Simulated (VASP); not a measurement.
```
CELL_PARAMETERS angstrom
      1.50500    -2.60674     0.00000
      1.50500     2.60674     0.00000
      0.00000     0.00000     3.26000
ATOMIC_POSITIONS crystal
  Al 0.00000 0.00000 0.00000
  B  0.33333 0.66667 0.50000
  B  0.66667 0.33333 0.50000
```
Cell charge -0.5.

All values below come from PBE GGA, VASP's PBE PAW potentials (set 64) (plane waves; VASP). Numerical set-up: NELECT = 9.5, 520 eV cut-off, 11×11×9 Γ-centred mesh, Gaussian smearing of 0.050 eV, potentials Al B.

The cell is charged, with a uniform compensating background.

**Question.** Give the stress tensor in GPa (positive for a compressed cell).

**Answer.** 
```
31.68   0.00   0.00
 0.00  31.68   0.00
 0.00   0.00  54.27
```
The pressure is its mean diagonal, 39.21 GPa.

The compound is AlB2 in the AlB2 type structure. The cell was not relaxed at this level. The run is one of a series of settings (ISMEAR = 0, NELECT = 9.5, SIGMA = 0.05 against the base run), some of them coarse on purpose.
